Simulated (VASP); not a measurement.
Computed with PBEsol GGA, VASP's PBE PAW potentials (set 64) (plane waves; VASP).

A VASP calculation is set up with these files.

INCAR:
```
ALGO=Normal
EDIFF=1E-6
EDIFFG=-0.01
ENCUT=500
GGA=PS
IBRION=2
ISIF=3
ISMEAR=1
LASPH=T
LATTICE_CONSTRAINTS=.FALSE. .FALSE. .TRUE.
LCHARG=F
LMAXMIX=6
LREAL=F
LWAVE=F
NELM=100
NSW=30
PREC=Accurate
SIGMA=0.1
SYSTEM=HgTe
```

**POSCAR**
```
HgTe
1
    4.6563877410     0.0000000000     0.0000000000
    0.0000000000     4.6563877410     0.0000000000
    0.0000000000     0.0000000000     6.4500012199
Hg Te
2 2
Direct
  1.0000000000   1.0000000000   1.0000000000
  0.5000000000   0.5000000000   0.5000000000
  0.5000000000   0.0000000000   0.2500000000
  0.0000000000   0.5000000000   0.7500000000
```

File KPOINTS:
```
Automatic mesh
0
Gamma
7 7 5
0 0 0
```

POTCAR, in this order: Hg Te (PBE.64 set). Program: vasp_std.

Output of the run:

### OSZICAR
```
       N       E                     dE             d eps       ncg     rms          rms(c)
DAV:   1     0.235039318727E+03    0.23504E+03   -0.15560E+04  1320   0.137E+03
DAV:   2     0.351285923264E+01   -0.23153E+03   -0.22520E+03  1476   0.312E+02
DAV:   3    -0.904096216975E+01   -0.12554E+02   -0.12501E+02  1542   0.727E+01
DAV:   4    -0.920575010604E+01   -0.16479E+00   -0.16473E+00  1686   0.783E+00
DAV:   5    -0.920735403683E+01   -0.16039E-02   -0.16039E-02  1578   0.792E-01    0.104E+01
DAV:   6    -0.876474533521E+01    0.44261E+00   -0.12308E+00  1422   0.129E+01    0.807E+00
DAV:   7    -0.875440378087E+01    0.10342E-01   -0.38969E-01  1428   0.370E+00    0.293E+00
DAV:   8    -0.874828751486E+01    0.61163E-02   -0.47539E-02  1410   0.232E+00    0.856E-01
DAV:   9    -0.874819313120E+01    0.94384E-04   -0.43860E-03  1446   0.713E-01    0.271E-01
DAV:  10    -0.874810114607E+01    0.91985E-04   -0.49070E-04  1484   0.222E-01    0.530E-02
DAV:  11    -0.874811362751E+01   -0.12481E-04   -0.23943E-04  1404   0.133E-01    0.522E-02
DAV:  12    -0.874810859156E+01    0.50360E-05   -0.21004E-05  1470   0.441E-02    0.406E-02
DAV:  13    -0.874810597906E+01    0.26125E-05   -0.20648E-05  1434   0.341E-02    0.230E-02
DAV:  14    -0.874810635661E+01   -0.37756E-06   -0.24959E-06  1146   0.115E-02
   1 F= -.87481064E+01 E0= -.87481022E+01  d E =-.874811E+01
       N       E                     dE             d eps       ncg     rms          rms(c)
DAV:   1    -0.875200230834E+01   -0.38963E-02   -0.11211E-01  1374   0.292E+00    0.430E-01
DAV:   2    -0.874910403161E+01    0.28983E-02   -0.76724E-03  1440   0.105E+00    0.148E-01
DAV:   3    -0.874872314911E+01    0.38088E-03   -0.97973E-04  1410   0.241E-01    0.138E-01
DAV:   4    -0.874863796792E+01    0.85181E-04   -0.15703E-04  1434   0.104E-01    0.219E-02
DAV:   5    -0.874862570197E+01    0.12266E-04   -0.62112E-05  1452   0.814E-02    0.209E-02
DAV:   6    -0.874862645825E+01   -0.75628E-06   -0.54635E-06  1434   0.239E-02
   2 F= -.87486265E+01 E0= -.87486317E+01  d E =-.520102E-03
       N       E                     dE             d eps       ncg     rms          rms(c)
DAV:   1    -0.875491861831E+01   -0.62929E-02   -0.20457E-01  1374   0.393E+00    0.576E-01
DAV:   2    -0.874962799355E+01    0.52906E-02   -0.13989E-02  1452   0.141E+00    0.202E-01
DAV:   3    -0.874893278363E+01    0.69521E-03   -0.17924E-03  1398   0.325E-01    0.187E-01
DAV:   4    -0.874877536081E+01    0.15742E-03   -0.28869E-04  1428   0.142E-01    0.298E-02
DAV:   5    -0.874875204192E+01    0.23319E-04   -0.11447E-04  1464   0.111E-01    0.285E-02
DAV:   6    -0.874875334112E+01   -0.12992E-05   -0.99906E-06  1440   0.323E-02    0.187E-02
DAV:   7    -0.874875321493E+01    0.12619E-06   -0.60108E-06  1350   0.263E-02
   3 F= -.87487532E+01 E0= -.87487709E+01  d E =-.646858E-03
       N       E                     dE             d eps       ncg     rms          rms(c)
DAV:   1    -0.874945113443E+01   -0.69779E-03   -0.21903E-02  1374   0.129E+00    0.192E-01
DAV:   2    -0.874888449713E+01    0.56664E-03   -0.15103E-03  1434   0.464E-01    0.677E-02
DAV:   3    -0.874880901618E+01    0.75481E-04   -0.18839E-04  1392   0.106E-01    0.624E-02
DAV:   4    -0.874878840547E+01    0.20611E-04   -0.30342E-05  1446   0.451E-02    0.101E-02
DAV:   5    -0.874878493416E+01    0.34713E-05   -0.12083E-05  1446   0.357E-02    0.943E-03
DAV:   6    -0.874878494039E+01   -0.62287E-08   -0.10532E-06   714   0.109E-02
   4 F= -.87487849E+01 E0= -.87487987E+01  d E =-.678584E-03
```

OUTCAR:
```
------------------------ aborting loop because EDIFF is reached ----------------------------------------
  FORCE on cell =-STRESS in cart. coord.  units (eV):
  Direction    XX          YY          ZZ          XY          YZ          ZX
  --------------------------------------------------------------------------------------
  Total       -0.3033306     -0.3033306      0.0094434      0.0000000      0.0000000     -0.0000000
  in kB       -3.4945428     -3.4945428      0.1087930      0.0000000      0.0000000     -0.0000000
  external PRESSURE =      -2.2934309 kB  Pullay stress =       0.0000000 kB
  volume of cell :      139.07
      direct lattice vectors                 reciprocal lattice vectors
     4.656387741  0.000000000  0.000000000     0.214758748  0.000000000  0.000000000
     0.000000000  4.656387741  0.000000000     0.000000000  0.214758748  0.000000000
     0.000000000  0.000000000  6.414135755     0.000000000  0.000000000  0.155905649
 POSITION                                       TOTAL-FORCE (eV/Angst)
 -----------------------------------------------------------------------------------
      0.00000      0.00000      0.00000         0.000000     -0.000000      0.000000
      2.32819      2.32819      3.20707         0.000000     -0.000000     -0.000000
      2.32819      0.00000      1.60353        -0.000000      0.000000      0.000000
      0.00000      2.32819      4.81060        -0.000000      0.000000      0.000000
 -----------------------------------------------------------------------------------
    total drift:                                0.000000      0.000000      0.000000
  FREE ENERGIE OF THE ION-ELECTRON SYSTEM (eV)
  ---------------------------------------------------
  free  energy   TOTEN  =        -8.7487849404 eV

  energy  without entropy=       -8.7488260695  energy(sigma->0) =       -8.74879865

 reached required accuracy - stopping structural energy minimisation
```
(Selected blocks of OUTCAR.)

CONTCAR:
```
HgTe
   1.00000000000000
     4.6563877409999996    0.0000000000000000    0.0000000000000000
     0.0000000000000000    4.6563877409999996    0.0000000000000000
     0.0000000000000000    0.0000000000000000    6.4141357545209630
  Hg              Te
     2     2
Direct
     0.0000000000000000    0.0000000000000000    0.0000000000000000
     0.5000000000000000    0.5000000000000000    0.5000000000000000
     0.5000000000000000    0.0000000000000000    0.2500000000000000
     0.0000000000000000    0.5000000000000000    0.7500000000000000
```

The compound is HgTe in the zinc blende structure. This cell is a film held at an in-plane strain of +1 % and +1 %. Symmetry was kept, so distortions that lower it aren't found.
